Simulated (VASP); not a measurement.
All values below come from HSE06 screened hybrid, VASP's PBE PAW potentials (set 64) (plane waves; VASP 6.6.1).

A VASP calculation is set up with these files.

File KPOINTS:
```
Automatic mesh
0
Gamma
1 1 1
0 0 0
```

POSCAR:
```
Ga31InAs32
1
   11.5222104212     0.0000000000     0.0000000000
    0.0000000000    11.5222104212     0.0000000000
    0.0000000000     0.0000000000    11.5222104212
Ga As In
31 32 1
Direct
  0.5000172225   0.0001137599   0.0001837153
  0.7499866522   0.2498478005   0.0000958788
  0.7499911102   0.9998653411   0.2500912277
  0.9999897376   0.9999697422   0.9999722489
  0.2501888210   0.2500604709   0.0003024891
  0.4999345236   0.4998819622   0.0001508031
  0.7499929014   0.7499953947   0.0000717893
  0.2501616270   0.0003540576   0.2501558245
  0.5000906210   0.2485092103   0.2485049266
  0.7521673481   0.5007883776   0.2480353026
  0.4999514124   0.0000534159   0.4999195050
  0.7520783868   0.2480727974   0.5005936168
  0.7499813405   0.0001405568   0.7499420981
  0.9999467567   0.4999988458   0.0002598549
  0.2499219698   0.7500719585   0.0001020674
  0.0002284287   0.2500991448   0.2500995093
  0.2481674059   0.4996773034   0.2480915981
  0.5006913634   0.7521877807   0.2479616653
  0.9998879946   0.9999523198   0.5000326972
  0.2480797980   0.2481766706   0.4998192773
  0.7516570944   0.7516198471   0.4999999416
  0.2500265332   0.9998891011   0.7499797270
  0.5004821672   0.2479773696   0.7521959286
  0.7522539400   0.4992389576   0.7524118889
  0.9999189004   0.7500340637   0.2500801269
  0.0000430304   0.4999254820   0.4998990723
  0.2479648843   0.7521879006   0.5005035555
  0.9999937846   0.2499230147   0.7499867181
  0.2473812399   0.5011192827   0.7526595270
  0.4995078300   0.7521469061   0.7522563461
  0.0000158426   0.7501236770   0.7499307372
  0.6249310240   0.1243140614   0.1244886549
  0.8757461005   0.3749882899   0.1243385971
  0.8757896920   0.1242762569   0.3750174156
  0.1249099302   0.1249063564   0.1249010624
  0.3752172778   0.3750802749   0.1250046385
  0.6249245552   0.6249460017   0.1246900583
  0.8751006280   0.8750976399   0.1248909285
  0.3752283046   0.1250843341   0.3751644987
  0.6321966265   0.3687788942   0.3686620087
  0.8752753919   0.6250791302   0.3752375642
  0.6248711247   0.1248125400   0.6248758859
  0.8753994541   0.3750349789   0.6249718215
  0.8751125112   0.1248928465   0.8750979392
  0.1242142516   0.6249717253   0.1243287026
  0.3750088217   0.8758844057   0.1243052036
  0.1249298543   0.3751298449   0.3751066034
  0.3682283761   0.6322550129   0.3681524613
  0.6250238118   0.8751709345   0.3752447375
  0.1242266213   0.1241555102   0.6249758972
  0.3672659047   0.3681598574   0.6331183004
  0.6318973013   0.6316696125   0.6327795543
  0.8756220100   0.8757280589   0.6249493152
  0.3750004910   0.1241799220   0.8758565039
  0.6249627199   0.3749537800   0.8754672216
  0.8759198398   0.6250264887   0.8758879045
  0.1242392225   0.8759160232   0.3750241703
  0.1246157462   0.6250833828   0.6248153015
  0.3751112678   0.8752739681   0.6249389706
  0.1240696806   0.3749637351   0.8760568157
  0.3750545390   0.6250941646   0.8755412783
  0.6250112419   0.8759376080   0.8758939912
  0.1248982889   0.8751068431   0.8750998984
  0.4991437202   0.4999520042   0.5011164305
```

### INCAR
```
ISYM = 0
GGA = PE
LHFCALC = .TRUE.
NELM = 50
ENCUT = 400
LMAXMIX = 4
ISMEAR = 0   # Gaussian
HFSCREEN = 0.2
ISIF = 0
PREC = Normal
LORBIT = 10
MAGMOM = 64*0.0156
NELMIN = 4
PRECFOCK = Fast
SYSTEM = Ga31InAs32
LCHARG = .FALSE.
SIGMA = 0.05   # width (eV)
LREAL = Auto   # projection in real space or not
ISPIN = 2
NUPDOWN = 1
LASPH = .TRUE.   # aspherical one-centre terms
AEXX = 0.25
NELECT = 259.0
EDIFF = 1E-5   # SCF stop (eV)
ALGO = Normal   # blocked Davidson
LWAVE = .FALSE.
```

POTCAR, in this order: Ga As In (PBE.64 set). Program: vasp_gam. Read from the step before: WAVECAR.

The resulting files:

### OUTCAR
```
 ion  position               nearest neighbor table
   1  0.500  0.000  0.000-  46 2.48  54 2.48  32 2.48  62 2.48
   2  0.750  0.250  0.000-  55 2.49  32 2.49  44 2.50  33 2.50
   3  0.750  1.000  0.250-  49 2.49  38 2.50  32 2.50  34 2.50
   4  1.000  1.000  1.000-  63 2.49  44 2.49  38 2.49  35 2.49
   5  0.250  0.250  0.000-  36 2.49  35 2.49  54 2.50  60 2.50
   6  0.500  0.500  0.000-  36 2.49  37 2.49  55 2.49  61 2.49
   7  0.750  0.750  0.000-  37 2.49  38 2.49  56 2.50  62 2.50
   8  0.250  0.000  0.250-  39 2.49  35 2.50  46 2.50  57 2.50
   9  0.500  0.249  0.249-  40 2.48  32 2.48  36 2.49  39 2.49
  10  0.752  0.501  0.248-  40 2.48  33 2.48  41 2.49  37 2.49
  11  0.500  0.000  0.500-  39 2.49  49 2.49  42 2.49  59 2.49
  12  0.752  0.248  0.501-  40 2.48  34 2.48  43 2.49  42 2.49
  13  0.750  0.000  0.750-  42 2.49  44 2.49  53 2.49  62 2.50
  14  1.000  0.500  0.000-  33 2.48  45 2.48  60 2.48  56 2.48
  15  0.250  0.750  0.000-  61 2.49  45 2.49  63 2.50  46 2.50
  16  0.000  0.250  0.250-  47 2.49  35 2.50  33 2.50  34 2.50
  17  0.248  0.500  0.248-  45 2.48  48 2.48  36 2.49  47 2.49
  18  0.501  0.752  0.248-  48 2.48  46 2.48  49 2.49  37 2.49
  19  1.000  1.000  0.500-  57 2.48  53 2.48  34 2.48  50 2.48
  20  0.248  0.248  0.500-  51 2.48  50 2.48  47 2.49  39 2.49
  21  0.752  0.752  0.500-  52 2.48  53 2.48  41 2.49  49 2.49
  22  0.250  1.000  0.750-  59 2.49  63 2.49  50 2.50  54 2.50
  23  0.500  0.248  0.752-  54 2.48  51 2.48  55 2.49  42 2.49
  24  0.752  0.499  0.752-  52 2.48  56 2.48  55 2.49  43 2.49
...
```

### OSZICAR
```
       N       E                     dE             d eps       ncg     rms          rms(c)
DAV:   1    -0.302220152808E+03   -0.30222E+03   -0.21959E+01   648   0.125E+01    0.136E+01
DAV:   2    -0.302337851535E+03   -0.11770E+00   -0.50035E-01   720   0.109E+00    0.907E+00
DAV:   3    -0.302286947186E+03    0.50904E-01   -0.28237E-02   747   0.295E-01    0.531E+00
DAV:   4    -0.302267873870E+03    0.19073E-01   -0.13143E-02   774   0.189E-01    0.301E+00
DAV:   5    -0.302262082875E+03    0.57910E-02   -0.41697E-03   765   0.103E-01    0.169E+00
DAV:   6    -0.302260875081E+03    0.12078E-02   -0.10923E-03   747   0.587E-02    0.945E-01
DAV:   7    -0.302262743994E+03   -0.18689E-02   -0.84844E-04   738   0.513E-02    0.536E-01
DAV:   8    -0.302268234259E+03   -0.54903E-02   -0.16483E-03   711   0.675E-02    0.334E-01
DAV:   9    -0.302277851774E+03   -0.96175E-02   -0.32500E-03   720   0.930E-02    0.253E-01
DAV:  10    -0.302284177646E+03   -0.63259E-02   -0.44307E-03   693   0.106E-01    0.169E-01
DAV:  11    -0.302284392406E+03   -0.21476E-03   -0.20123E-03   720   0.690E-02    0.110E-01
DAV:  12    -0.302284295680E+03    0.96726E-04   -0.46250E-04   711   0.338E-02    0.740E-02
DAV:  13    -0.302284270222E+03    0.25458E-04   -0.12855E-04   729   0.168E-02    0.491E-02
DAV:  14    -0.302284272912E+03   -0.26897E-05   -0.68856E-05   648   0.107E-02
   1 F= -.30228427E+03 E0= -.30228376E+03  d E =-.103551E-02  mag=     1.0000
```

### OUTCAR
```
------------------------ aborting loop because EDIFF is reached ----------------------------------------
  volume of cell :     1529.70
      direct lattice vectors                 reciprocal lattice vectors
    11.522210421  0.000000000  0.000000000     0.086788903  0.000000000  0.000000000
     0.000000000 11.522210421  0.000000000     0.000000000  0.086788903  0.000000000
     0.000000000  0.000000000 11.522210421     0.000000000  0.000000000  0.086788903
  FREE ENERGIE OF THE ION-ELECTRON SYSTEM (eV)
  ---------------------------------------------------
  free  energy   TOTEN  =      -302.2842729118 eV

  energy  without entropy=     -302.2832374038  energy(sigma->0) =     -302.28375516

  exchange ACFDT corr.  =         0.00000000  see jH, gK, PRB 81, 115126

 total charge

# of ion       s       p       d       tot
------------------------------------------
    1        1.106   1.212   0.141   2.459
    2        1.112   1.187   0.137   2.436
    3        1.122   1.183   0.136   2.441
    4        1.117   1.188   0.138   2.443
    5        1.112   1.187   0.137   2.435
    6        1.118   1.189   0.138   2.445
    7        1.112   1.187   0.137   2.436
    8        1.122   1.182   0.136   2.441
    9        1.137   1.187   0.139   2.463
   10        1.123   1.194   0.140   2.457
   11        1.118   1.189   0.138   2.445
   12        1.112   1.198   0.140   2.451
   13        1.124   1.182   0.136   2.442
   14        1.106   1.213   0.141   2.460
   15        1.112   1.187   0.137   2.436
   16        1.137   1.177   0.135   2.450
   17        1.123   1.193   0.140   2.456
   18        1.137   1.188   0.139   2.464
   19        1.105   1.212   0.141   2.459
   20        1.112   1.197   0.140   2.449
   21        1.112   1.197   0.140   2.449
   22        1.124   1.182   0.136   2.442
   23        1.136   1.189   0.139   2.463
   24        1.122   1.195   0.140   2.457
   25        1.137   1.177   0.136   2.450
   26        1.118   1.189   0.138   2.445
   27        1.112   1.198   0.140   2.451
   28        1.138   1.177   0.136   2.451
   29        1.122   1.195   0.140   2.458
   30        1.136   1.189   0.139   2.464
   31        1.138   1.177   0.136   2.451
   32        1.230   1.630   0.027   2.886
   33        1.229   1.630   0.027   2.886
   34        1.238   1.624   0.026   2.889
   35        1.234   1.622   0.026   2.882
   36        1.234   1.623   0.026   2.883
   37        1.234   1.623   0.026   2.883
   38        1.233   1.623   0.026   2.882
   39        1.244   1.617   0.026   2.886
   40        1.236   1.632   0.025   2.893
   41        1.244   1.617   0.026   2.887
   42        1.234   1.622   0.026   2.883
   43        1.234   1.623   0.026   2.883
   44        1.243   1.617   0.026   2.886
   45        1.230   1.630   0.027   2.886
   46        1.229   1.630   0.027   2.886
   47        1.242   1.618   0.026   2.886
   48        1.238   1.632   0.025   2.894
   49        1.242   1.618   0.026   2.886
   50        1.230   1.629   0.027   2.886
   51        1.229   1.637   0.025   2.892
   52        1.230   1.637   0.025   2.892
   53        1.229   1.630   0.027   2.886
   54        1.238   1.625   0.026   2.889
   55        1.242   1.618   0.026   2.886
   56        1.238   1.625   0.026   2.889
   57        1.237   1.625   0.026   2.888
   58        1.235   1.623   0.026   2.883
   59        1.234   1.623   0.026   2.883
   60        1.237   1.625   0.026   2.888
   61        1.244   1.617   0.026   2.887
   62        1.237   1.626   0.026   2.888
   63        1.241   1.618   0.026   2.885
   64        1.211   1.501   0.224   2.936
--------------------------------------------------
tot         75.523  90.389   5.343 171.255

 magnetization (x)

# of ion       s       p       d       tot
------------------------------------------
    1       -0.001   0.002   0.001   0.002
    2       -0.000   0.003   0.001   0.004
    3        0.013   0.003   0.000   0.016
    4       -0.001   0.004   0.001   0.003
    5       -0.000   0.003   0.001   0.003
    6       -0.001   0.004   0.001   0.004
    7       -0.001   0.003   0.001   0.003
    8        0.013   0.003   0.000   0.016
    9        0.031   0.002   0.000   0.033
   10        0.014   0.003   0.000   0.017
   11       -0.001   0.004   0.001   0.003
   12       -0.001   0.004   0.001   0.004
   13        0.015   0.003   0.000   0.018
   14       -0.000   0.003   0.001   0.003
   15       -0.001   0.003   0.001   0.003
   16        0.031   0.002  -0.000   0.033
   17        0.014   0.003   0.000   0.017
   18        0.031   0.002  -0.000   0.033
   19       -0.000   0.003   0.001   0.004
   20       -0.000   0.004   0.001   0.004
   21       -0.000   0.004   0.001   0.004
...
```
(Selected blocks of OUTCAR.)

The cell is charged, with a uniform compensating background. The supercell is sampled at Γ alone, which is coarse: total energies, pressure and levels can be off, energies of defects by several tenths of an eV.

The cell is a supercell with a defect, built from GaAs (zinc blende): In_Ga, charge -3. In has as many valence electrons as Ga, so the three added electrons fill conduction-band states spread over the host, not a level bound to the defect: the moment is spread over many atoms, with almost none on In. This is no true charge state of the defect. The cell's shape comes from a PBE relaxation.
